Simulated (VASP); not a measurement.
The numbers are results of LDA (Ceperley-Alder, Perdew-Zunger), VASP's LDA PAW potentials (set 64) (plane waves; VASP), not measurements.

VASP ran on this input.

INCAR:
```
ALGO=Normal
EDIFF=1E-7
ENCUT=520
ISIF=2
ISMEAR=1
LASPH=T
LCHARG=F
LMAXMIX=6
LREAL=F
LWAVE=F
NELM=100
PREC=Accurate
SIGMA=0.1
SYSTEM=HgS
```

**POSCAR**
```
HgS
1
    0.0000000000     2.8853268130     2.8853268130
    2.8853268130     0.0000000000     2.8853268130
    2.8853268130     2.8853268130     0.0000000000
Hg S
1 1
Direct
  0.0000000000   0.0000000000   0.0000000000
  0.2500000000   0.2500000000   0.2500000000
```

KPOINTS:
```
Automatic mesh
0
gamma
 11 11 11
0 0 0
```

POTCAR, in this order: Hg S (LDA.64 set). Program: vasp_std.

What VASP printed:

OUTCAR:
```
 ion  position               nearest neighbor table
   1  0.000  0.000  0.000-   2 2.50   2 2.50   2 2.50   2 2.50
   2  0.250  0.250  0.250-   1 2.50   1 2.50   1 2.50   1 2.50
  LATTYP: Found a face centered cubic cell.
 ALAT       =     5.7706536260
 Subroutine PRICEL returns:
 Original cell was already a primitive cell.
 Subroutine GETGRP returns: Found 24 space group operations
The static configuration has the point symmetry T_d .
The dynamic configuration has the point symmetry T_d .
 Subroutine INISYM returns: Found 24 space group operations
 Subroutine IBZKPT returns following result:
 Found     56 irreducible k-points:

 Following reciprocal coordinates:
            Coordinates               Weight
  0.000000  0.000000  0.000000      1.000000
  0.090909  0.000000  0.000000      8.000000
  0.181818  0.000000  0.000000      8.000000
  0.272727  0.000000  0.000000      8.000000
  0.363636  0.000000  0.000000      8.000000
  0.454545  0.000000  0.000000      8.000000
  0.090909  0.090909  0.000000      6.000000
  0.181818  0.090909  0.000000     24.000000
  0.272727  0.090909  0.000000     24.000000
  0.363636  0.090909  0.000000     24.000000
  0.454545  0.090909  0.000000     24.000000
 -0.454545  0.090909  0.000000     24.000000
 -0.363636  0.090909  0.000000     24.000000
 -0.272727  0.090909  0.000000     24.000000
 -0.181818  0.090909  0.000000     24.000000
 -0.090909  0.090909  0.000000     12.000000
  0.181818  0.181818  0.000000      6.000000
  0.272727  0.181818  0.000000     24.000000
  0.363636  0.181818  0.000000     24.000000
  0.454545  0.181818  0.000000     24.000000
 -0.454545  0.181818  0.000000     24.000000
 -0.363636  0.181818  0.000000     24.000000
 -0.272727  0.181818  0.000000     24.000000
 -0.181818  0.181818  0.000000     12.000000
  0.272727  0.272727  0.000000      6.000000
  0.363636  0.272727  0.000000     24.000000
  0.454545  0.272727  0.000000     24.000000
 -0.454545  0.272727  0.000000     24.000000
 -0.363636  0.272727  0.000000     24.000000
 -0.272727  0.272727  0.000000     12.000000
  0.363636  0.363636  0.000000      6.000000
  0.454545  0.363636  0.000000     24.000000
 -0.454545  0.363636  0.000000     24.000000
 -0.363636  0.363636  0.000000     12.000000
  0.454545  0.454545  0.000000      6.000000
 -0.454545  0.454545  0.000000     12.000000
  0.272727  0.181818  0.090909     24.000000
  0.363636  0.181818  0.090909     48.000000
  0.454545  0.181818  0.090909     48.000000
 -0.454545  0.181818  0.090909     48.000000
   k-points           NKPTS =     56   k-points in BZ     NKDIM =     56   number of bands    NBANDS=     13
   number of dos      NEDOS =    301   number of ions     NIONS =      2
   total plane-waves  NPLWV =  27000
   dimension x,y,z NGX =    30 NGY =   30 NGZ =   30
   dimension x,y,z NGXF=    60 NGYF=   60 NGZF=   60
   ions per type =               1   1
   PREC   = accura    normal or accurate (medium, high low for compatibility)
   ISTART =      0    job   : 0-new  1-cont  2-samecut
   ICHARG =      2    charge: 1-file 2-atom 10-const
   ISPIN  =      1    spin polarized calculation?
   LNONCOLLINEAR =      F non collinear calculations
   LSORBIT =      F    spin-orbit coupling
   INIWAV =      1    electr: 0-lowe 1-rand  2-diag
   ENCUT  =  520.0 eV  38.22 Ry    6.18 a.u.   7.59  7.59  7.59*2*pi/ulx,y,z
   NELM   =    100;   NELMIN=  2; NELMDL= -5     # of ELM steps
   EDIFF  = 0.1E-06   stopping-criterion for ELM
   LREAL  =      F    real-space projection
   NLSPLINE    = F    spline interpolate recip. space projectors
   LMAXMIX     =    6 max onsite mixed and CHGCAR
...
```

**OSZICAR**
```
       N       E                     dE             d eps       ncg     rms          rms(c)
DAV:   1     0.114093965802E+03    0.11409E+03   -0.90407E+03  1480   0.126E+03
DAV:   2    -0.137869370700E+01   -0.11547E+03   -0.10892E+03  1601   0.291E+02
DAV:   3    -0.636458474881E+01   -0.49859E+01   -0.49594E+01  1816   0.615E+01
DAV:   4    -0.640287568753E+01   -0.38291E-01   -0.38283E-01  1566   0.557E+00
DAV:   5    -0.640340448357E+01   -0.52880E-03   -0.52879E-03  1796   0.662E-01    0.121E+01
DAV:   6    -0.599015692432E+01    0.41325E+00   -0.87197E-01  2164   0.151E+01    0.891E+00
DAV:   7    -0.597306170743E+01    0.17095E-01   -0.17482E-01  1501   0.364E+00    0.356E+00
DAV:   8    -0.596818751904E+01    0.48742E-02   -0.23834E-02  1561   0.230E+00    0.276E-01
DAV:   9    -0.596778151526E+01    0.40600E-03   -0.26413E-03  1691   0.908E-01    0.752E-02
DAV:  10    -0.596776843608E+01    0.13079E-04   -0.17414E-04  1601   0.158E-01    0.575E-02
DAV:  11    -0.596776798453E+01    0.45155E-06   -0.10581E-05  1706   0.275E-02    0.505E-02
DAV:  12    -0.596776887194E+01   -0.88742E-06   -0.10158E-05  1636   0.372E-02    0.255E-02
DAV:  13    -0.596776647394E+01    0.23980E-05   -0.77371E-06  1481   0.232E-02    0.996E-03
DAV:  14    -0.596776653496E+01   -0.61015E-07   -0.61895E-07  1536   0.690E-03
   1 F= -.59677665E+01 E0= -.59678155E+01  d E =0.146935E-03
```

### OUTCAR
```
------------------------ aborting loop because EDIFF is reached ----------------------------------------
  FORCE on cell =-STRESS in cart. coord.  units (eV):
  Direction    XX          YY          ZZ          XY          YZ          ZX
  --------------------------------------------------------------------------------------
  Total        0.6436201      0.6436201      0.6436201     -0.0000000     -0.0000000      0.0000000
  in kB       21.4647175     21.4647175     21.4647175     -0.0000000     -0.0000000      0.0000000
  external PRESSURE =      21.4647175 kB  Pullay stress =       0.0000000 kB
  volume of cell :       48.04
      direct lattice vectors                 reciprocal lattice vectors
     0.000000000  2.885326813  2.885326813    -0.173290595  0.173290595  0.173290595
     2.885326813  0.000000000  2.885326813     0.173290595 -0.173290595  0.173290595
     2.885326813  2.885326813  0.000000000     0.173290595  0.173290595 -0.173290595
  FREE ENERGIE OF THE ION-ELECTRON SYSTEM (eV)
  ---------------------------------------------------
  free  energy   TOTEN  =        -5.9677665350 eV

  energy  without entropy=       -5.9679134699  energy(sigma->0) =       -5.96781551
```
(Selected blocks of OUTCAR.)

The compound is HgS in the zinc blende structure, metacinnabar; cinnabar is the stable form. This cell is one point of a volume scan, at 0.97 of the reference volume.
